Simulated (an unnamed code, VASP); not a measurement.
**Mg3SeO: VASP beside the unnamed code**

Contents of INCAR:

```
PREC = Accurate
ENCUT = 600
EDIFF = 1E-6
ISMEAR = 0
SIGMA = 0.1
LREAL = F
LASPH = T
NELM = 80
ALGO = Normal
ISIF = 3
LWAVE = F
LCHARG = F
GGA = PE
IBRION = 2
NSW = 90
EDIFFG = -0.04
```

Contents of KPOINTS:

```
regular mesh
0
Gamma
  4 4 4
```

File POSCAR:

```
Mg3SeO
1.0
    4.3308430800      0.0000000000      0.0000000000
    0.0000000000      4.3308430800      0.0000000000
    0.0000000000      0.0000000000      4.3244883600
Mg Se O
3 1 1
Direct
    0.5000000000      0.0000000000      0.4853650000
    0.5000000000      0.5000000000      0.9850419800
    0.0000000000      0.5000000000      0.4853650000
    0.5000000000      0.5000000000      0.4850699900
    0.0000000000      0.0000000000      0.9967579800
```

Input for the unnamed code:

```yaml
crystal:
  lattice:
    - [4.33084308, 0.0, 0.0]
    - [0.0, 4.33084308, 0.0]
    - [0.0, 0.0, 4.32448836]
  atoms:
    - { symbol: Mg, position: [0.5, 0.0, 0.485365] }
    - { symbol: Mg, position: [0.5, 0.5, 0.98504198] }
    - { symbol: Mg, position: [0.0, 0.5, 0.485365] }
    - { symbol: Se, position: [0.5, 0.5, 0.48506999] }
    - { symbol: O, position: [0.0, 0.0, 0.99675798] }
basis:
  ecutwfc: 420
kpoints:
  mp_grid: { grid: [4, 4, 4] }
hamiltonian:
  xc: pbe
scf:
  occupations: { method: gaussian, width: 0.1 }
  lower_state_search: "off"
output:
  forces: true
  stress: true
  eigenvalues: true
relax:
  adjacent_minimum: "off"
  f_tol: 0.04
  max_steps: 70
  cell: { stress_tol: 0.4 }
```

Change from the starting cell: species swapped into the KCrCl3 type (P4mm, No. 99).

Alike in both runs: task relaxation of cell and atoms; functional PBE; k mesh 4 × 4 × 4; occupations gaussian, width 0.1 eV; no spin polarisation.

```csv
,VASP,unnamed code
version,VASP 6.6.1,unnamed code
potentials or method,"VASP PAW PBE potentials, release 64 (Mg, Se, O)","scalar-relativistic, plane waves, PAW"
plane-wave cutoff (eV),600,420
valence electrons in the cell,18,52
```

|  | VASP | unnamed code | unnamed code less VASP |
| --- | --- | --- | --- |
| gap on the k mesh at the Fermi level, each at its own relaxed structure (eV) | none | none | - |
| relaxed volume (Å³/atom) | 22.24 | 23.38 | +1.137 |
| relaxed cell length with the largest relative difference (Å) | 6.530 | 6.905 | +0.3750 |
| energy change over the relaxation (meV/atom) | -1872 | -1940 | -67.3 |

A gap of «none» marks a metal or a gap that the smearing closes. One of these differences is far larger than is usual between the two programs; its cause wasn't traced. The two sets of potentials don't hold the same shells in valence.

Caveats: the k mesh is coarse (spacing up to 0.36 Å⁻¹), so the values aren't converged; the volume moved by over 15 % (VASP).

Cost of the runs:

- unnamed code: 229 s of wall time on 1 thread of an Intel Xeon at 2.5 GHz (Skylake/Cascade Lake), started by `dft run input.yaml --threads 1 --pin off --max-ram 2560MiB --backend cpu --events-out ev --progress --plain --runs-dir out`.

Each time is that of a single run on a host shared with other jobs, which can slow it. The unnamed code's time covers its whole relaxation, of 26 steps. The unnamed code was a development build.
